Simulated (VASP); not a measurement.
Output of a VASP run:

**OSZICAR**
```
...
DAV:   2     0.383601140798E+02   -0.55775E+03   -0.53437E+03  1682   0.534E+02
DAV:   3    -0.256323844922E+02   -0.63992E+02   -0.63644E+02  1712   0.193E+02
DAV:   4    -0.269695611981E+02   -0.13372E+01   -0.13358E+01  1691   0.300E+01
DAV:   5    -0.269821939582E+02   -0.12633E-01   -0.12632E-01  1726   0.282E+00    0.139E+01
DAV:   6    -0.246561287890E+02    0.23261E+01   -0.68208E+00  2362   0.460E+01    0.895E+00
DAV:   7    -0.247510320407E+02   -0.94903E-01   -0.20126E+00  1502   0.100E+01    0.545E+00
DAV:   8    -0.247727970119E+02   -0.21765E-01   -0.72444E-01  2337   0.184E+01    0.188E+00
DAV:   9    -0.247078838999E+02    0.64913E-01   -0.25496E-01  2516   0.159E+01    0.199E-01
DAV:  10    -0.247130057668E+02   -0.51219E-02   -0.54039E-02  1905   0.219E+00    0.227E-01
DAV:  11    -0.247123942965E+02    0.61147E-03   -0.30947E-03  2276   0.121E+00    0.835E-02
DAV:  12    -0.247124578874E+02   -0.63591E-04   -0.13246E-03  1728   0.321E-01    0.348E-02
DAV:  13    -0.247124372225E+02    0.20665E-04   -0.78247E-05  2011   0.121E-01    0.123E-02
DAV:  14    -0.247124368676E+02    0.35488E-06   -0.10714E-05  1899   0.446E-02    0.629E-03
DAV:  15    -0.247124361777E+02    0.68993E-06   -0.19258E-06  1143   0.241E-02
   1 F= -.24712436E+02 E0= -.24712436E+02  d E =-.247124E+02
       N       E                     dE             d eps       ncg     rms          rms(c)
DAV:   1    -0.247174449838E+02   -0.50081E-02   -0.14320E-01  1820   0.459E+00    0.556E-01
DAV:   2    -0.247131243707E+02    0.43206E-02   -0.21041E-02  1737   0.160E+00    0.161E-01
DAV:   3    -0.247127755633E+02    0.34881E-03   -0.47678E-04  1707   0.756E-01    0.896E-02
DAV:   4    -0.247126635441E+02    0.11202E-03   -0.25743E-04  2449   0.278E-01    0.205E-02
DAV:   5    -0.247126636830E+02   -0.13891E-06   -0.62601E-05  1608   0.101E-01    0.571E-03
DAV:   6    -0.247126635477E+02    0.13528E-06   -0.28562E-06  1206   0.456E-02
   2 F= -.24712664E+02 E0= -.24712664E+02  d E =-.227370E-03
       N       E                     dE             d eps       ncg     rms          rms(c)
DAV:   1    -0.247126721318E+02   -0.84488E-05   -0.26522E-04  1827   0.201E-01    0.234E-02
DAV:   2    -0.247126644192E+02    0.77126E-05   -0.37814E-05  1841   0.750E-02    0.699E-03
DAV:   3    -0.247126637461E+02    0.67309E-06   -0.76265E-07   793   0.322E-02
   3 F= -.24712664E+02 E0= -.24712664E+02  d E =-.227568E-03
       N       E                     dE             d eps       ncg     rms          rms(c)
DAV:   1    -0.247126660459E+02   -0.16267E-05   -0.79497E-05  2031   0.113E-01    0.127E-02
DAV:   2    -0.247126638844E+02    0.21615E-05   -0.12491E-05  1550   0.394E-02    0.334E-03
DAV:   3    -0.247126637247E+02    0.15971E-06   -0.22358E-07   765   0.173E-02
   4 F= -.24712664E+02 E0= -.24712664E+02  d E =-.227547E-03
       N       E                     dE             d eps       ncg     rms          rms(c)
DAV:   1    -0.247126798985E+02   -0.16014E-04   -0.64637E-02  1488   0.197E+00    0.103E-01
DAV:   2    -0.247128277789E+02   -0.14788E-03   -0.27193E-03  1719   0.401E-01    0.521E-02
DAV:   3    -0.247127928952E+02    0.34884E-04   -0.28559E-05  1968   0.126E-01    0.275E-02
DAV:   4    -0.247127827806E+02    0.10115E-04   -0.28592E-05  1998   0.582E-02    0.397E-03
DAV:   5    -0.247127832724E+02   -0.49175E-06   -0.64600E-06  1494   0.223E-02
   5 F= -.24712783E+02 E0= -.24712783E+02  d E =-.119548E-03
```

OUTCAR:
```
------------------------ aborting loop because EDIFF is reached ----------------------------------------
  FORCE on cell =-STRESS in cart. coord.  units (eV):
  Direction    XX          YY          ZZ          XY          YZ          ZX
  --------------------------------------------------------------------------------------
  Total       -0.0196951     -0.0196951     -0.0502475      0.0000000      0.0000000      0.0000000
  in kB       -0.4510567     -0.4510567     -1.1507663      0.0000000      0.0000000      0.0000000
  external PRESSURE =      -0.6842933 kB  Pullay stress =       0.0000000 kB
  volume of cell :       69.96
      direct lattice vectors                 reciprocal lattice vectors
     4.720063361 -0.000000000  0.000000000     0.211861563 -0.000000000  0.000000000
     0.000000000  4.720063361  0.000000000     0.000000000  0.211861563  0.000000000
     0.000000000  0.000000000  3.140092764     0.000000000  0.000000000  0.318461929
 POSITION                                       TOTAL-FORCE (eV/Angst)
 -----------------------------------------------------------------------------------
      0.00000      0.00000      0.00000        -0.000000      0.000000     -0.000000
      2.36003      2.36003      1.57005        -0.000000      0.000000     -0.000000
      1.43295      1.43295      0.00000         0.006738      0.006738      0.000000
      3.79298      0.92708      1.57005         0.006738     -0.006738     -0.000000
      0.92708      3.79298      1.57005        -0.006738      0.006738      0.000000
      3.28711      3.28711      0.00000        -0.006738     -0.006738     -0.000000
 -----------------------------------------------------------------------------------
    total drift:                                0.000000      0.000000      0.000000
  FREE ENERGIE OF THE ION-ELECTRON SYSTEM (eV)
  ---------------------------------------------------
  free  energy   TOTEN  =       -24.7127832724 eV

  energy  without entropy=      -24.7127832724  energy(sigma->0) =      -24.71278327

 reached required accuracy - stopping structural energy minimisation
```
(Selected blocks of OUTCAR.)

### POSCAR
```
ZnF2
1
    4.7138815112    -0.0000000000     0.0000000000
    0.0000000000     4.7138815112     0.0000000000
    0.0000000000     0.0000000000     3.1398455115
Zn F
2 4
Direct
  0.0000000000   0.0000000000   1.0000000000
  0.5000000000   0.5000000000   0.5000000000
  0.3031691144   0.3031691144   1.0000000000
  0.8031691144   0.1968308856   0.5000000000
  0.1968308856   0.8031691144   0.5000000000
  0.6968308856   0.6968308856   0.0000000000
```

Problem. Write an INCAR and KPOINTS that could have produced this output.

Solution. One answer among several that fit: the input of the run itself, PBEsol GGA, plane waves, VASP's PBE PAW potentials (set 64).

### INCAR
```
# general
SYSTEM =ZnF2
PREC   =Accurate
ENCUT  =520   # plane-wave cut-off (eV)
LREAL  =.FALSE.   # projection in real space or not
LASPH  =.TRUE.   # aspherical one-centre terms

# electronic loop
EDIFF  =1E-6   # SCF stop (eV)
NELM   =100   # most electronic steps
ALGO   =Normal   # blocked Davidson
LMAXMIX=4

# smearing
ISMEAR =0   # Gaussian
SIGMA  =0.05   # width (eV)

# functional
GGA    =PS   # PBEsol

# ions
IBRION =2
NSW    =60   # most ionic steps
ISIF   =3
EDIFFG =-0.02   # ionic stop

# output
LWAVE  =.FALSE.
LCHARG =.FALSE.
```

KPOINTS:
```
Automatic mesh
0
Gamma
4 4 6
0 0 0
```

POTCAR, in this order: Zn F (PBE.64 set). Program: vasp_std.

The compound is ZnF2 in the rutile structure. This run relaxes it. Symmetry was kept, so distortions that lower it aren't found. The start is the result of an earlier pass.
